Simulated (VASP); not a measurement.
Level of theory: PBE GGA, VASP's PBE PAW potentials (set 64) (plane waves; VASP).

The input files of a VASP run:

POSCAR:
```
AlCu36 less a layer
1
    7.7035817133     0.0000000000     0.0000000000
    3.8517908566     6.6714973659    -0.0000000000
   -0.0000000000    -0.0000000000    20.3733409727
Cu Al
27 1
Direct
  0.1111110000   0.1111110000   0.4485440000
  0.4444440000   0.1111110000   0.4485440000
  0.7777780000   0.1111110000   0.4485440000
  0.1111110000   0.4444440000   0.4485440000
  0.4444440000   0.4444440000   0.4485440000
  0.7777780000   0.4444440000   0.4485440000
  0.1111110000   0.7777780000   0.4485440000
  0.4444440000   0.7777780000   0.4485440000
  0.7777780000   0.7777780000   0.4485440000
 -0.1111110000   0.2222220000   0.5514560000
  0.2222220000   0.2222220000   0.5514560000
  0.5555560000   0.2222220000   0.5514560000
 -0.1111110000   0.5555560000   0.5514560000
  0.2222220000   0.5555560000   0.5514560000
  0.5555560000   0.5555560000   0.5514560000
 -0.1111110000   0.8888890000   0.5514560000
  0.2222220000   0.8888890000   0.5514560000
  0.5555560000   0.8888890000   0.5514560000
  0.0000000000   0.0000000000   0.6543670000
  0.3333330000   0.0000000000   0.6543670000
  0.6666670000   0.0000000000   0.6543670000
  0.0000000000   0.3333330000   0.6543670000
  0.3333330000   0.3333330000   0.6543670000
  0.6666670000   0.3333330000   0.6543670000
  0.0000000000   0.6666670000   0.6543670000
  0.3333330000   0.6666670000   0.6543670000
  0.6666670000   0.6666670000   0.6543670000
  0.4444440000   0.4444440000   0.7318190000
```

**INCAR**
```
LREAL = Auto
ISIF = 2   # forces and stress, cell fixed
NELM = 100   # most electronic steps
LASPH = .TRUE.   # aspherical one-centre terms
IBRION = 2
ALGO = Fast   # Davidson, then RMM-DIIS
PREC = Normal
LMAXMIX = 4   # l cut-off of mixed one-centre charges
SYSTEM = AlCu36 less a layer
SIGMA = 0.1
NSW = 60   # most ionic steps
ENCUT = 400   # plane-wave cut-off (eV)
EDIFFG = -0.03
ISYM = 0
LWAVE = .FALSE.
EDIFF = 1E-5
GGA = PE
LCHARG = .FALSE.
NELMIN = 4
ISMEAR = 1   # Methfessel-Paxton
```

**KPOINTS**
```
Automatic mesh
0
Monkhorst-Pack
2 2 1
0 0 0
```

POTCAR, in this order: Cu Al (PBE.64 set). Program: vasp_std.

Output of the run:

File OSZICAR:
```
...
RMM:  26    -0.951167482759E+02   -0.18032E-04   -0.20125E-06  1243   0.616E-03    0.175E-03
RMM:  27    -0.951167583701E+02   -0.10094E-04   -0.11741E-06  1232   0.406E-03    0.886E-04
RMM:  28    -0.951167598159E+02   -0.14457E-05   -0.41799E-07  1163   0.328E-03
   1 F= -.95116760E+02 E0= -.95107176E+02  d E =-.951168E+02
       N       E                     dE             d eps       ncg     rms          rms(c)
DAV:   1    -0.952029752649E+02   -0.86217E-01   -0.16640E+02  2244   0.322E+01    0.145E+00
RMM:   2    -0.955103485005E+02   -0.30737E+00   -0.35327E+00  2173   0.104E+01    0.212E+00
RMM:   3    -0.956143796862E+02   -0.10403E+00   -0.18399E+00  2590   0.505E+00    0.757E-01
RMM:   4    -0.956361928533E+02   -0.21813E-01   -0.28444E-01  2886   0.173E+00    0.779E-01
RMM:   5    -0.956328370586E+02    0.33558E-02   -0.15359E-02  2584   0.443E-01    0.618E-01
RMM:   6    -0.956293411517E+02    0.34959E-02   -0.14162E-02  2190   0.653E-01    0.393E-01
RMM:   7    -0.956275926522E+02    0.17485E-02   -0.10298E-02  2217   0.570E-01    0.210E-01
RMM:   8    -0.956276283565E+02   -0.35704E-04   -0.33000E-03  2745   0.198E-01    0.144E-01
RMM:   9    -0.956274185980E+02    0.20976E-03   -0.34212E-04  2343   0.733E-02    0.751E-02
RMM:  10    -0.956273687360E+02    0.49862E-04   -0.50310E-04  2772   0.624E-02    0.422E-02
RMM:  11    -0.956273751938E+02   -0.64577E-05   -0.68885E-05  2010   0.388E-02
   2 F= -.95627375E+02 E0= -.95617332E+02  d E =-.510615E+00
       N       E                     dE             d eps       ncg     rms          rms(c)
DAV:   1    -0.956277425487E+02   -0.37381E-03   -0.59936E-01  2328   0.188E+00    0.844E-02
RMM:   2    -0.956283677995E+02   -0.62525E-03   -0.81366E-03  2169   0.497E-01    0.489E-02
RMM:   3    -0.956287885382E+02   -0.42074E-03   -0.46651E-03  2835   0.245E-01    0.490E-02
RMM:   4    -0.956287835577E+02    0.49805E-05   -0.35713E-04  2378   0.837E-02    0.319E-02
RMM:   5    -0.956287895130E+02   -0.59553E-05   -0.13907E-04  2111   0.399E-02    0.309E-02
RMM:   6    -0.956287883198E+02    0.11932E-05   -0.10717E-05  1251   0.146E-02
   3 F= -.95628788E+02 E0= -.95618773E+02  d E =-.512029E+00
       N       E                     dE             d eps       ncg     rms          rms(c)
DAV:   1    -0.956343003414E+02   -0.55108E-02   -0.43085E+00  2280   0.526E+00    0.151E-01
RMM:   2    -0.956393499130E+02   -0.50496E-02   -0.54656E-02  2169   0.136E+00    0.142E-01
RMM:   3    -0.956422034860E+02   -0.28536E-02   -0.32708E-02  3048   0.654E-01    0.112E-01
RMM:   4    -0.956421645285E+02    0.38957E-04   -0.12168E-03  2755   0.106E-01    0.995E-02
RMM:   5    -0.956421249264E+02    0.39602E-04   -0.13986E-04  2064   0.527E-02    0.897E-02
RMM:   6    -0.956420150310E+02    0.10990E-03   -0.45705E-04  2869   0.746E-02    0.214E-02
RMM:   7    -0.956420252064E+02   -0.10175E-04   -0.67028E-05  1741   0.364E-02    0.235E-02
RMM:   8    -0.956420211184E+02    0.40880E-05   -0.19796E-05  1343   0.250E-02
   4 F= -.95642021E+02 E0= -.95631635E+02  d E =-.132328E-01
       N       E                     dE             d eps       ncg     rms          rms(c)
DAV:   1    -0.956324801936E+02    0.95450E-02   -0.88180E+00  2264   0.754E+00    0.224E-01
RMM:   2    -0.956430664920E+02   -0.10586E-01   -0.11551E-01  2172   0.195E+00    0.232E-01
RMM:   3    -0.956489931845E+02   -0.59267E-02   -0.69970E-02  3038   0.969E-01    0.158E-01
RMM:   4    -0.956489365921E+02    0.56592E-04   -0.28656E-03  2951   0.160E-01    0.144E-01
RMM:   5    -0.956488503694E+02    0.86223E-04   -0.19407E-04  2334   0.561E-02    0.130E-01
RMM:   6    -0.956486047096E+02    0.24566E-03   -0.91503E-04  2976   0.103E-01    0.361E-02
RMM:   7    -0.956486267459E+02   -0.22036E-04   -0.14592E-04  2175   0.627E-02    0.386E-02
RMM:   8    -0.956486172619E+02    0.94840E-05   -0.45005E-05  1520   0.367E-02
   5 F= -.95648617E+02 E0= -.95637681E+02  d E =-.198289E-01
       N       E                     dE             d eps       ncg     rms          rms(c)
DAV:   1    -0.956494310229E+02   -0.80428E-03   -0.13826E+00  2304   0.298E+00    0.781E-02
RMM:   2    -0.956508850490E+02   -0.14540E-02   -0.15346E-02  2169   0.727E-01    0.669E-02
RMM:   3    -0.956517121004E+02   -0.82705E-03   -0.90366E-03  3049   0.345E-01    0.647E-02
RMM:   4    -0.956516940634E+02    0.18037E-04   -0.35350E-04  2710   0.580E-02    0.554E-02
RMM:   5    -0.956516744214E+02    0.19642E-04   -0.30770E-05  1505   0.274E-02    0.470E-02
RMM:   6    -0.956516444650E+02    0.29956E-04   -0.13435E-04  2229   0.472E-02    0.209E-02
RMM:   7    -0.956516469287E+02   -0.24637E-05   -0.55209E-05  2049   0.347E-02
   6 F= -.95651647E+02 E0= -.95640550E+02  d E =-.302967E-02
       N       E                     dE             d eps       ncg     rms          rms(c)
DAV:   1    -0.956503910781E+02    0.12534E-02   -0.21225E+00  2296   0.369E+00    0.969E-02
RMM:   2    -0.956526353315E+02   -0.22443E-02   -0.23692E-02  2169   0.900E-01    0.824E-02
RMM:   3    -0.956539259609E+02   -0.12906E-02   -0.14116E-02  3059   0.430E-01    0.778E-02
RMM:   4    -0.956538977100E+02    0.28251E-04   -0.55346E-04  2921   0.723E-02    0.664E-02
RMM:   5    -0.956538760604E+02    0.21650E-04   -0.36351E-05  1433   0.262E-02    0.599E-02
RMM:   6    -0.956538190721E+02    0.56988E-04   -0.13006E-04  2260   0.516E-02    0.250E-02
RMM:   7    -0.956538348453E+02   -0.15773E-04   -0.18822E-04  2734   0.502E-02    0.279E-02
RMM:   8    -0.956538287458E+02    0.60995E-05   -0.11806E-05  1248   0.168E-02
   7 F= -.95653829E+02 E0= -.95642480E+02  d E =-.521148E-02
       N       E                     dE             d eps       ncg     rms          rms(c)
DAV:   1    -0.956389304503E+02    0.14904E-01   -0.84908E+00  2280   0.740E+00    0.206E-01
RMM:   2    -0.956482809985E+02   -0.93505E-02   -0.10001E-01  2166   0.183E+00    0.224E-01
RMM:   3    -0.956533892661E+02   -0.51083E-02   -0.60502E-02  3050   0.915E-01    0.157E-01
RMM:   4    -0.956533070948E+02    0.82171E-04   -0.24602E-03  3009   0.149E-01    0.143E-01
RMM:   5    -0.956531948066E+02    0.11229E-03   -0.12958E-04  2211   0.536E-02    0.128E-01
RMM:   6    -0.956528900710E+02    0.30474E-03   -0.80850E-04  3016   0.105E-01    0.459E-02
RMM:   7    -0.956529068406E+02   -0.16770E-04   -0.25813E-04  2220   0.829E-02    0.431E-02
RMM:   8    -0.956528998291E+02    0.70115E-05   -0.62624E-05  2106   0.443E-02
   8 F= -.95652900E+02 E0= -.95641085E+02  d E =-.428257E-02
       N       E                     dE             d eps       ncg     rms          rms(c)
DAV:   1    -0.956491650422E+02    0.37418E-02   -0.32977E+00  2280   0.460E+00    0.118E-01
RMM:   2    -0.956526514370E+02   -0.34864E-02   -0.37391E-02  2164   0.113E+00    0.125E-01
RMM:   3    -0.956545273493E+02   -0.18759E-02   -0.21875E-02  3058   0.543E-01    0.106E-01
RMM:   4    -0.956544903429E+02    0.37006E-04   -0.71520E-04  2299   0.830E-02    0.980E-02
RMM:   5    -0.956544559355E+02    0.34407E-04   -0.14772E-04  2161   0.702E-02    0.921E-02
RMM:   6    -0.956542944641E+02    0.16147E-03   -0.37801E-04  2865   0.657E-02    0.243E-02
RMM:   7    -0.956543046891E+02   -0.10225E-04   -0.10349E-04  2160   0.519E-02    0.289E-02
RMM:   8    -0.956542992839E+02    0.54051E-05   -0.32729E-05  1461   0.328E-02
   9 F= -.95654299E+02 E0= -.95642787E+02  d E =-.568202E-02
       N       E                     dE             d eps       ncg     rms          rms(c)
DAV:   1    -0.956543610826E+02   -0.56394E-04   -0.25447E-01  2304   0.127E+00    0.340E-02
RMM:   2    -0.956546268793E+02   -0.26580E-03   -0.28711E-03  2169   0.315E-01    0.272E-02
RMM:   3    -0.956547742787E+02   -0.14740E-03   -0.16141E-03  2983   0.146E-01    0.291E-02
RMM:   4    -0.956547708057E+02    0.34730E-05   -0.73888E-05  2070   0.283E-02
  10 F= -.95654771E+02 E0= -.95643301E+02  d E =-.471522E-03
```

File OUTCAR:
```
------------------------ aborting loop because EDIFF is reached ----------------------------------------
  FORCE on cell =-STRESS in cart. coord.  units (eV):
  Direction    XX          YY          ZZ          XY          YZ          ZX
  --------------------------------------------------------------------------------------
  Total       -9.6339285     -9.6509523     -1.7469701      0.0147452      0.0054562      0.0094453
  in kB      -14.7412984    -14.7673472     -2.6731159      0.0225623      0.0083488      0.0144527
  external PRESSURE =     -10.7272538 kB  Pullay stress =       0.0000000 kB
  volume of cell :     1047.08
      direct lattice vectors                 reciprocal lattice vectors
     7.703581713  0.000000000  0.000000000     0.129809748 -0.074945694  0.000000000
     3.851790857  6.671497366  0.000000000     0.000000000  0.149891388  0.000000000
     0.000000000  0.000000000 20.373340973     0.000000000  0.000000000  0.049083751
 POSITION                                       TOTAL-FORCE (eV/Angst)
 -----------------------------------------------------------------------------------
      1.28497      0.74188      9.13261         0.000744      0.000427     -0.001474
      3.85070      0.72924      9.15682        -0.000351      0.000334      0.000064
      6.42105      0.72958      9.15685         0.001666      0.000773     -0.000204
      2.55689      2.97019      9.15682         0.000108     -0.000467      0.000067
      5.13605      2.96530      9.13406         0.000763      0.000440     -0.005069
      7.71530      2.97107      9.15675         0.000769     -0.000228      0.000187
      3.84236      5.19600      9.15685         0.001500      0.001060     -0.000204
      6.43068      5.19611      9.15675         0.000185      0.000781      0.000184
      8.98748      5.18892      9.17206        -0.000097     -0.000064      0.013462
      7.71469      1.47674     11.20661         0.003016     -0.002179     -0.005387
      2.55693      1.47624     11.20694        -0.003015     -0.001740     -0.005579
      5.13540      1.48510     11.20358         0.000498      0.001609     -0.001229
      8.98783      3.70764     11.25238        -0.000459     -0.000269      0.000557
      3.85383      3.70483     11.20358         0.001639     -0.000373     -0.001224
      6.41846      3.70570     11.20391        -0.001489     -0.000861     -0.001670
     10.26998      5.92937     11.25216         0.000347      0.000198      0.000548
      5.13623      5.94275     11.20661        -0.000380      0.003701     -0.005388
      7.70482      5.92987     11.25238        -0.000459     -0.000267      0.000573
      0.00625      0.00361     13.31891        -0.000812     -0.000467      0.003662
      2.56248      0.00314     13.32043        -0.000264      0.000717      0.003975
      5.13520      0.00782     13.33727        -0.000236     -0.000878      0.009564
      1.28396      2.21760     13.32043         0.000489     -0.000581      0.003984
      3.80537      2.19703     13.26488        -0.006947     -0.004010     -0.003166
      6.46474      2.19621     13.26489         0.006459     -0.004985     -0.002030
      2.57437      4.44331     13.33727        -0.000874      0.000234      0.009564
      5.13434      4.50053     13.26489        -0.001088      0.008084     -0.002027
      7.69583      4.44319     13.33711        -0.000838     -0.000483      0.010043
      5.13402      2.96413     15.12068        -0.000873     -0.000504     -0.021783
 -----------------------------------------------------------------------------------
    total drift:                               -0.024141     -0.013936      0.046415
  FREE ENERGIE OF THE ION-ELECTRON SYSTEM (eV)
  ---------------------------------------------------
  free  energy   TOTEN  =       -95.6547708057 eV

  energy  without entropy=      -95.6203601209  energy(sigma->0) =      -95.64330058

 reached required accuracy - stopping structural energy minimisation
```
(Selected blocks of OUTCAR.)

### CONTCAR
```
AlCu36 less a layer
   1.00000000000000
     7.7035817133000002    0.0000000000000000    0.0000000000000000
     3.8517908566000001    6.6714973658999996    0.0000000000000000
     0.0000000000000000    0.0000000000000000   20.3733409726999994
  Cu              Al
    27     1
Direct
     0.1112007754200124    0.1112007404886887    0.4482629802850165
     0.4452052892263521    0.1093064473747783    0.4494510770786787
     0.7788352699531150    0.1093580335539132    0.4494523734286871
     0.1093064751726195    0.4452052359307032    0.4494510861134077
     0.4444726496261382    0.4444726572800262    0.4483337383743793
     0.7788527884679279    0.4453379133692386    0.4494474539157283
     0.1093580993025573    0.7788352122873767    0.4494523694328679
     0.4453379632903679    0.7788527255442856    0.4494474460549697
     0.7777749922749881    0.7777750703633624    0.4501992939266156
     0.8907667317377026    0.2213499029333958    0.5500623258779518
     0.2212763250835512    0.2212762623602394    0.5500786551399641
     0.5553227410827971    0.2226032984028911    0.5499136274481771
     0.8888361591776657    0.5557432944209905    0.5523090432943863
     0.2226032890449446    0.5553227512703787    0.5499136192963331
     0.5554526038926885    0.5554526119836947    0.5499297942208554
     0.8887620758006313    0.8887620921687046    0.5522981954138041
     0.2213498796089665    0.8907668399351523    0.5500623205532950
     0.5557431902165182    0.8888362150005175    0.5523089700104167
     0.0005405843397858    0.0005405845712191    0.6537420253888264
     0.3323994149905358    0.0004702163689092    0.6538166925332439
     0.6660131234921294    0.0011715537846809    0.6546429976011540
     0.0004702869435033    0.3323992585747083    0.6538166370544458
     0.3293158055718464    0.3293158315618059    0.6510902796558203
     0.6745900303514782    0.3291923299218973    0.6510904424154405
     0.0011714903474991    0.6660131545004415    0.6546430027879857
     0.3291922928706814    0.6745900701144815    0.6510904398031810
     0.6659961378004556    0.6659961332779643    0.6546354797507866
     0.4442975349125379    0.4442975626555522    0.7421796331435883
```

The cell holds a wide vacuum, so values per volume refer to the whole cell.

The cell is a thin slab with vacuum, built from Cu (fcc): three close-packed layers, all free to relax, with an Al adatom in an fcc hollow site of one face. This is one end of a hop between hollow sites.
